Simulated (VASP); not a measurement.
VASP runs on PtAu (space group Pmma) share one base input (PBE GGA, plane waves, VASP's PBE PAW potentials (set 64)) and change the settings named in each case.

POSCAR:
```
PtAu
1
    4.3594270000     0.0000000000     0.0000000000
    0.0000000000     2.8858090000     0.0000000000
    0.0000000000     0.0000000000     4.4508350000
Pt Au
2 2
Direct
  0.7500000000   0.5000000000   0.3125000000
  0.2500000000   0.5000000000   0.6875000000
  0.7500000000   0.0000000000   0.8125000000
  0.2500000000   0.0000000000   0.1875000000
```

INCAR:
```
SYSTEM = PtAu
PREC = Accurate
ENCUT = 300
EDIFF = 1E-6
NELM = 100
ALGO = Normal
LREAL = .FALSE.
LASPH = .TRUE.
ISMEAR = -1
SIGMA = 0.05
GGA = PE
LMAXMIX = 6
LWAVE = .FALSE.
LCHARG = .FALSE.
ISIF = 2
```

### KPOINTS
```
kpoints
0
gamma
5 7 5
0 0 0
```

POTCAR, in this order: Pt Au (PBE.64 set). Program: vasp_std.

```
change                                                                                                                                      E(σ→0) (eV/atom)  pressure (GPa)  −TS (eV)
------------------------------------------------------------------------------------------------------------------------------------------  ----------------  --------------  --------
base run                                                                                                                                             -4.1222           55.83   -0.0358
GGA removed, POTCAR Pt Au (LDA.64 set)                                                                                                               -5.6539           38.57   -0.0362
GGA_COMPAT = .FALSE., LNONCOLLINEAR = .TRUE., LSORBIT = .TRUE., MAGMOM = 0.0 0.0 0.0 0.0 0.0 0.0 0.0 0.0 0.0 0.0 0.0 0.0, program vasp_ncl           -4.4895           55.43   -0.0296
KPOINTS 4×6×4 Γ-centred mesh                                                                                                                         -4.1063           56.11   -0.0442
```
 Energies of different potentials or functionals have different zeros.  Unless said otherwise, spin-orbit coupling is left out, though it shifts the bands of the heavy elements here. The cell is strongly compressed, which is the main source of the high pressures; at 300 eV they can also carry a Pulay error. The k-mesh isn't converged for −TS: the change of mesh moves it by more than spin-orbit coupling does.

Left out are runs that ran out of time, are held back, or changed the cell or the kind of run, fixed moments of cells without a moment, rows past the twelfth, gaps on odd meshes, pressures of charged cells and columns that move by less than the noise.

The structure was generated: PtAu was put into an ordered model structure, which need not be its known phase. The cell was not relaxed at this level, its lattice was scaled by up to 2.5 %.
